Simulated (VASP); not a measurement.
# Li5P2NO6 in VASP: electric field gradients with PBE

Aim: the electric field gradients of Li5P2NO6 with PBE.

Program: VASP 6.6.1. These are calculated values, not measurements. Logs are shortened: lines on timing, memory, paths and dates and some standing lists are left out, and cuts for length are marked.

## Step 1: The cell of the first run

The cell holds a disordered packing, 28 atoms: a = 7.487 Å, b = 7.249 Å, c = 6.439 Å, α = 87.52°, β = 90.03°, γ = 90.00°.

## Step 2: Electric field gradients, PBE

Contents of INCAR:

```
PREC = Accurate
ENCUT = 520
EDIFF = 1E-8
ISMEAR = 0
SIGMA = 0.01
LREAL = Auto
LASPH = T
NELM = 60
ALGO = Normal
ISIF = 2
LWAVE = F
LCHARG = F
GGA = PE
LEFG = T
ISYM = 0
NBANDS = 86
```

Contents of KPOINTS:

```
regular mesh
0
Gamma
  2 2 2
```

Contents of POSCAR:

```
Li5P2NO6
1.0
    7.4870311200     -0.0000159500     -0.0015918700
   -0.0000159500      7.2476148900      0.1473463900
   -0.0015918700      0.1473463900      6.4375375800
P Li O N
4 10 12 2
Direct
    0.7245872500      0.8536855100      0.8876807200
    0.2437860500      0.1247550400      0.6339065700
    0.0024806600      0.6245101200      0.1341720500
    0.5214616900      0.3537738200      0.3876928600
    0.4892474600      0.2143770100      0.8961288400
    0.7570060000      0.7147571200      0.3960097000
    0.7977558200      0.2208514000      0.1147517000
    0.9508209100      0.3749888100      0.4145615600
    0.2949133800      0.8743742000      0.9135716900
    0.1964488000      0.3137116700      0.0580454900
    0.4343196900      0.6092366200      1.1190932200
    0.4485637500      0.7213355900      0.6137233400
    0.0496129100      0.8143681700      0.5575265700
    0.8120809500      0.1094613500      0.6196682100
    0.2386410800      0.1265702600      0.8778280800
    0.1874650700      0.6710488400      0.0386137400
    1.0075404700      0.6268199300      0.3781165400
    0.7114654300      0.2640801400      0.3967282300
    0.2819919300      0.9171713800      0.5879900300
    0.8035290100      0.8336022600      0.6635130400
    0.4425239500      0.3332594300      0.1635850300
   -0.0356353900      0.4167064100      0.0890065200
    0.5345137900      0.7640807200      0.8960514500
    0.5409276300      0.5686993600      0.4084858500
    0.0586945900      0.1713585300      0.5384106500
    0.7054176700      0.0686075800      0.9089517400
    0.8438785800      0.7691013900      1.0765528500
    0.4020858700      0.2697633300      0.5767177200
```

Potentials or basis: VASP PAW PBE potentials, release 64 (P, Li_sv, O, N).

Launch:

```
> cat potpaw_PBE.64/P/POTCAR potpaw_PBE.64/Li_sv/POTCAR potpaw_PBE.64/O/POTCAR potpaw_PBE.64/N/POTCAR > POTCAR
> mpirun -np 1 vasp_std > vasp.out
```

OUTCAR:

```text
PREC = Accurate
   ENCUT = 520
   EDIFF = 1E-8
   ISMEAR = 0
   LREAL = Auto
   LASPH = T
   NELM = 60
   ISIF = 2
   GGA = PE
   ISYM = 0

 ion  position               nearest neighbor table
   1  0.725  0.854  0.888-  23 1.56  20 1.57  26 1.58  27 1.61  14 2.56
   2  0.244  0.125  0.634-  25 1.55  15 1.57  19 1.57  28 1.62   9 2.53   5 2.60  13 2.74
   3  0.002  0.625  0.134-  16 1.55  17 1.57  22 1.57  27 1.62   8 2.53   6 2.60  10 2.74
   4  0.521  0.354  0.388-  18 1.56  21 1.57  24 1.58  28 1.61  11 2.56
   5  0.489  0.214  0.896-  26 1.93  15 1.99  21 1.99  28 2.18  10 2.55   2 2.60
   6  0.757  0.715  0.396-  24 1.93  17 1.99  20 1.99  27 2.18  13 2.54   3 2.60
   7  0.798  0.221  0.115-  26 1.89  22 1.89  18 1.97   8 2.54
   8  0.951  0.375  0.415-  25 1.83  17 1.88  18 1.97  22 2.11  14 2.51   3 2.53   7 2.54
   9  0.295  0.874  0.914-  16 1.83  15 1.88  23 1.97  19 2.11  11 2.51   2 2.53  12 2.54
  10  0.196  0.314  0.058-  15 1.85  22 1.91  21 1.97   5 2.55   3 2.74
  11  0.434  0.609  0.119-  23 1.94  16 1.97  21 2.01  24 2.04   9 2.51   4 2.56
  12  0.449  0.721  0.614-  24 1.89  19 1.89  23 1.97   9 2.54
  13  0.050  0.814  0.558-  17 1.85  19 1.91  20 1.97   6 2.54   2 2.74
  14  0.812  0.109  0.620-  18 1.94  25 1.97  20 2.01  26 2.04   8 2.51   1 2.56
  15  0.239  0.127  0.878-   2 1.57  10 1.85   9 1.88   5 1.99
  16  0.187  0.671  0.039-   3 1.55   9 1.83  11 1.97
  17  0.008  0.627  0.378-   3 1.57  13 1.85   8 1.88   6 1.99
  18  0.711  0.264  0.397-   4 1.56  14 1.94   7 1.97   8 1.97
  19  0.282  0.917  0.588-   2 1.57  12 1.89  13 1.91   9 2.11
  20  0.804  0.834  0.664-   1 1.57  13 1.97   6 1.99  14 2.01
  21  0.443  0.333  0.164-   4 1.57  10 1.97   5 1.99  11 2.01
  22  0.964  0.417  0.089-   3 1.57   7 1.89  10 1.91   8 2.11
  23  0.535  0.764  0.896-   1 1.56  11 1.94  12 1.97   9 1.97
  24  0.541  0.569  0.408-   4 1.58  12 1.89   6 1.93  11 2.04
  25  0.059  0.171  0.538-   2 1.55   8 1.83  14 1.97
  26  0.705  0.069  0.909-   1 1.58   7 1.89   5 1.93  14 2.04
  27  0.844  0.769  0.077-   1 1.61   3 1.62   6 2.18
  28  0.402  0.270  0.577-   4 1.61   2 1.62   5 2.18

IMPORTANT INFORMATION: All symmetrisations will be switched off!
NOSYMM: (Re-)initialisation of all symmetry stuff for point group C_1.

----------------------------------------------------------------------------------------

                                     Primitive cell

  volume of cell :     349.1583

  direct lattice vectors                    reciprocal lattice vectors
     7.487031120 -0.000015950 -0.001591870     0.133564298 -0.000000378  0.000033036
    -0.000015950  7.247614890  0.147346390    -0.000000378  0.138040661 -0.003159561
    -0.001591870  0.147346390  6.437537580     0.000033036 -0.003159561  0.155411225

  length of vectors
     7.487031289  7.249112536  6.439223834     0.133564302  0.138076815  0.155443343

  position of ions in fractional coordinates (direct lattice)
     0.724587250  0.853685510  0.887680720
     0.243786050  0.124755040  0.633906570
     0.002480660  0.624510120  0.134172050
     0.521461690  0.353773820  0.387692860
     0.489247460  0.214377010  0.896128840
     0.757006000  0.714757120  0.396009700
[... 20 lines left out ...]
     0.843878580  0.769101390  0.076552850
     0.402085870  0.269763330  0.576717720

  ion indices of the primitive-cell ions
   primitive index   ion index
                 1           1
                 2           2
                 3           3
                 4           4
                 5           5
                 6           6
[... 20 lines left out ...]
                27          27
                28          28

----------------------------------------------------------------------------------------

 KPOINTS: regular mesh

Automatic generation of k-mesh.
 Grid dimensions read from file:
 generate k-points for:    2    2    2

 Generating k-lattice:

  Cartesian coordinates                     Fractional coordinates (reciprocal lattice)
     0.066782149 -0.000000189  0.000016518     0.500000000  0.000000000  0.000000000
    -0.000000189  0.069020330 -0.001579781    -0.000000000  0.500000000  0.000000000
     0.000016518 -0.001579781  0.077705613     0.000000000 -0.000000000  0.500000000

  Length of vectors
     0.066782151  0.069038408  0.077721671

  Shift w.r.t. Gamma in fractional coordinates (k-lattice)
     0.000000000  0.000000000  0.000000000

 Subroutine IBZKPT returns following result:
 ===========================================

 Found      8 irreducible k-points:

 Following reciprocal coordinates:
            Coordinates               Weight
  0.000000  0.000000  0.000000      1.000000
[... 21 lines left out ...]
   LSORBIT =      F    spin-orbit coupling
   LASPH  =      T    aspherical Exc in radial PAW
   ENCUT  =  520.0 eV  38.22 Ry    6.18 a.u.  13.92 13.48 11.97*2*pi/ulx,y,z
   NELM   =     60;   NELMIN=  2; NELMDL= -5     # of ELM steps
   EDIFF  = 0.1E-07   stopping-criterion for ELM
   LREAL  =      T    real-space projection
   EDIFFG = 0.1E-06   stopping-criterion for IOM
   NSW    =      0    number of steps for IOM
   IBRION =     -1    ionic relax: 0-MD 1-quasi-New 2-CG
   NFREE  =      0    steps in history (QN), initial steepest desc. (CG)
   ISIF   =      2    stress and relaxation
   ISYM   =      0    0-nonsym 1-usesym 2-fastsym
   POTIM  = 0.5000    time-step for ionic-motion
   TEBEG  =    0.0;   TEEND  =   0.0 temperature during run
   PSTRESS=    0.0 pullay stress
   NELECT =     132.0000    total number of electrons
   NUPDOWN=      -1.0000    fix difference up-down
   EMIN   =  10.00;   EMAX   =-10.00  energy-range for DOS
   EFERMI =   0.00;   METHOD = LEGACY
   ISMEAR =     0;   SIGMA  =   0.01  broadening in eV -4-tet -1-fermi 0-gaus
   EFERMI_NEDOS =   21; number of points for ismear=-14 and -15
   IALGO  =     38    algorithm
   IMIX   =      4    mixing-type and parameters
     AMIX     =   0.40;   BMIX     =  1.00
     AMIX_MAG =   1.60;   BMIX_MAG =  1.00
  volume/ion in A,a.u.               =      12.47        84.15
  Fermi-wavevector in a.u.,A,eV,Ry     =   1.183746  2.236956 19.065240  1.401256
  Thomas-Fermi vector in A             =   2.319975
   LORBIT       =      0    0 simple, 1 ext, 2 COOP (PROOUT), +10 PAW based schemes
   GGA     = PE    functional components
   LHFCALC =     F    Hartree Fock is set to
   AEXX    =    0.0000 exact exchange contribution
   IVDW    =     0    specifies the selected vdW correction
   LEPSILON=     F    determine dielectric tensor
   LRPA    =     F    only Hartree local field effects (RPA)
 non-spin polarized calculation
 Gauss-broadening in eV      SIGMA  =   0.01
  energy-cutoff  :      520.00
  volume of cell :      349.16
 maximum number of plane-waves:      9416
 NGX is ok and might be reduce to    56
   NGX = 27   NGY = 27   NGZ = 23

 number of electron     132.0000010 magnetization

 Free energy of the ion-electron system (eV)
  ---------------------------------------------------
  ext. energy  EPLUGINS =         0.00000000
  ---------------------------------------------------
  free energy    TOTEN  =      -175.68099000 eV

  energy without entropy =     -175.68099000  energy(sigma->0) =     -175.68099000

 E-fermi :   0.9801     XC(G=0):  -8.2902

 val. band max:        0.7912595963   @ k =   0.0000   0.5000   0.5000
 cond. band min:       5.1687445488   @ k =   0.0000   0.0000   0.0000
 fundamental gap:      4.3774849524
 Fermi energy:         0.9801408691

 k-point     1 :       0.0000    0.0000    0.0000
  band No.  band energies     occupation
      1     -42.8174      2.00000
      2     -42.8167      2.00000
      3     -42.7027      2.00000
      4     -42.7007      2.00000
      5     -42.6261      2.00000
      6     -42.6213      2.00000
[... 637 lines left out ...]
     77       8.7834      0.00000
     78       8.8443      0.00000
 [bands above 78 left out]

------------------------ aborting loop because EDIFF is reached ----------------------------------------

  FORCE on cell =-STRESS in cart. coord.  units (eV):
  Direction    XX          YY          ZZ          XY          YZ          ZX
  --------------------------------------------------------------------------------------
  -------------------------------------------------------------------------------------
  Total       -0.7924311     -0.8837549     -1.1946363     -0.0111224      0.0510248      0.0189077
  in kB       -3.6362166     -4.0552725     -5.4818093     -0.0510373      0.2341369      0.0867613
  external PRESSURE =      -4.3910994 kB  Pullay stress =       0.0000000 kB

 VOLUME and BASIS-vectors are now :
 -----------------------------------------------------------------------------
  energy-cutoff  :      520.00
  volume of cell :      349.16
      direct lattice vectors                 reciprocal lattice vectors
     7.487031120 -0.000015950 -0.001591870     0.133564298 -0.000000378  0.000033036
    -0.000015950  7.247614890  0.147346390    -0.000000378  0.138040661 -0.003159561
    -0.001591870  0.147346390  6.437537580     0.000033036 -0.003159561  0.155411225

 POSITION                                       TOTAL-FORCE (eV/Angst)
 -----------------------------------------------------------------------------------
      5.42358      6.31797      5.83911         0.051144     -0.031267      0.037752
      1.82422      0.99758      4.09879         0.034172      0.081671      0.002691
      0.01835      4.54598      0.95575        -0.051186      0.061465      0.014122
      3.90358      2.62113      2.54708        -0.042827     -0.031395      0.061004
      3.66158      1.68576      5.79967        -0.004809      0.011539      0.003969
      5.66709      5.23862      2.65344        -0.000842      0.006290      0.001220
[... 20 lines left out ...]
      6.31801      5.58542      0.60479         0.028434     -0.032233     -0.073147
      3.00951      2.04011      3.75175        -0.026800     -0.039770     -0.074634
 -----------------------------------------------------------------------------------
    total drift:                                0.000779     -0.017248     -0.004799

  FREE ENERGIE OF THE ION-ELECTRON SYSTEM (eV)
  ---------------------------------------------------
  free  energy   TOTEN  =      -175.6809899978 eV

  energy  without entropy=     -175.6809899978  energy(sigma->0) =     -175.68099000

 Electric field gradients (V/A^2)
---------------------------------------------------------------------
 ion       V_xx      V_yy      V_zz      V_xy      V_xz      V_yz
---------------------------------------------------------------------
   1      -5.872     4.163     1.709     4.693   -11.207    13.016
   2     -10.971     2.435     8.536    -5.577    -3.594     7.867
   3     -11.000     2.498     8.502     5.485     3.712     7.873
   4      -5.870     4.322     1.548    -4.683    11.104    13.008
   5      -0.140     1.064    -0.923     0.673     0.190     0.034
   6      -0.134     1.068    -0.934    -0.671    -0.188     0.026
[... 20 lines left out ...]
  27       6.334    -7.440     1.105   -42.071    24.852   -17.205
  28       6.134    -7.336     1.202    42.044   -24.890   -17.113
---------------------------------------------------------------------

 Electric field gradients after diagonalization (V/A^2)
 (convention: |V_zz| > |V_xx| > |V_yy|)
----------------------------------------------------------------------
 ion       V_xx      V_yy      V_zz     asymmetry (V_yy - V_xx)/ V_zz
----------------------------------------------------------------------
   1      16.933     2.907   -19.840       0.707
   2     -13.016    -2.347    15.363       0.694
   3     -12.991    -2.395    15.386       0.689
   4      16.882     2.893   -19.774       0.707
   5      -0.976    -0.394     1.370       0.425
   6      -0.986    -0.387     1.372       0.436
[... 20 lines left out ...]
  27     -43.445   -14.559    58.004       0.498
  28     -43.468   -14.453    57.920       0.501
----------------------------------------------------------------------

           NMR quadrupolar parameters

 Cq : quadrupolar parameter    Cq=e*Q*V_zz/h
 eta: asymmetry parameters     (V_yy - V_xx)/ V_zz
 Q  : nuclear electric quadrupole moment in mb (millibarn)
----------------------------------------------------------------------
 ion       Cq(MHz)       eta       Q (mb)
----------------------------------------------------------------------
   1      -0.048       0.707       1.000
   2       0.037       0.694       1.000
   3       0.037       0.689       1.000
   4      -0.048       0.707       1.000
   5       0.003       0.425       1.000
   6       0.003       0.436       1.000
[... 20 lines left out ...]
  27       0.140       0.498       1.000
  28       0.140       0.501       1.000
----------------------------------------------------------------------
```

Wall time 6.7 min (1 thread of Intel Xeon Platinum 8375C at 2.90GHz (Ice Lake), shared host); peak memory 0.45 GiB.

Results:

```yaml
Free_energy: -175.6810 eV
Largest_force: 0.089 eV/Å
Band_gap_on_the_k_mesh: 4.38 eV (least direct gap 4.42 eV)
Largest_electric_field_gradient_by_atom: P -19.8, +15.4 (each value once); Li +1.4, +2.5, +1.2, +2.1, +0.7 (each value once); O +83.7, +83.5, +83.9, +88.0, +88.1, +88.6, +88.5, +88.3, +91.1, +83.4, +91.2 (each value once); N +58.0, +57.9 V/Å²
```

Forces in eV/Å, atoms in the order of the input:
```
P    0.051 -0.031  0.038
P    0.034  0.082  0.003
P   -0.051  0.061  0.014
P   -0.043 -0.031  0.061
Li  -0.005  0.012  0.004
Li  -0.001  0.006  0.001
Li   0.007  0.003  0.000
Li  -0.012 -0.012 -0.001
Li   0.016  0.002  0.002
Li   0.015 -0.009  0.000
Li  -0.009  0.002  0.001
Li  -0.004 -0.001 -0.001
Li  -0.014 -0.002  0.002
Li   0.007  0.001 -0.002
O   -0.006 -0.009 -0.046
O   -0.063 -0.023  0.011
O    0.014  0.000 -0.056
O   -0.045  0.024 -0.002
O    0.003  0.052  0.021
O   -0.020  0.004  0.036
O    0.021  0.008  0.026
O   -0.007  0.064  0.012
O    0.051  0.024  0.007
O    0.005 -0.055 -0.003
O    0.060 -0.031  0.019
O   -0.007 -0.067 -0.001
N    0.028 -0.032 -0.073
N   -0.027 -0.040 -0.075
```

Electric field gradients, principal values (V/Å²):
| atom | least | middle | greatest (by size) |
| --- | --- | --- | --- |
| 1 P | 2.907 | 16.933 | -19.840 |
| 2 P | -2.347 | -13.016 | 15.363 |
| 3 P | -2.395 | -12.991 | 15.386 |
| 4 P | 2.893 | 16.882 | -19.774 |
| 5 Li | -0.394 | -0.976 | 1.370 |
| 6 Li | -0.387 | -0.986 | 1.372 |
| 7 Li | -0.863 | -1.677 | 2.540 |
| 8 Li | -0.477 | -0.723 | 1.200 |
| 9 Li | -0.475 | -0.731 | 1.206 |
| 10 Li | -0.631 | -1.471 | 2.102 |
| 11 Li | -0.165 | -0.557 | 0.722 |
| 12 Li | -0.863 | -1.678 | 2.541 |
| 13 Li | -0.634 | -1.465 | 2.100 |
| 14 Li | -0.163 | -0.560 | 0.724 |
| 15 O | -35.747 | -47.988 | 83.735 |
| 16 O | -36.424 | -47.035 | 83.458 |
| 17 O | -35.743 | -48.118 | 83.861 |
| 18 O | -35.450 | -52.538 | 87.988 |
| 19 O | -34.557 | -53.562 | 88.119 |
| 20 O | -38.425 | -50.205 | 88.629 |
| 21 O | -38.436 | -50.067 | 88.503 |
| 22 O | -34.815 | -53.472 | 88.287 |
| 23 O | -35.552 | -52.553 | 88.105 |
| 24 O | -42.005 | -49.120 | 91.125 |
| 25 O | -36.449 | -46.930 | 83.379 |
| 26 O | -42.029 | -49.130 | 91.159 |
| 27 N | -14.559 | -43.445 | 58.004 |
| 28 N | -14.453 | -43.468 | 57.920 |

Caveat: the k points lie up to 0.49 Å⁻¹ apart; the cutoff is under 1.25 times the usual one of these potentials, so pressure, stress and relaxed cells hold a basis-set (Pulay) error; without QUAD_EFG the Cq values of the log hold for a quadrupole moment of 1 mb, not for the nuclei.
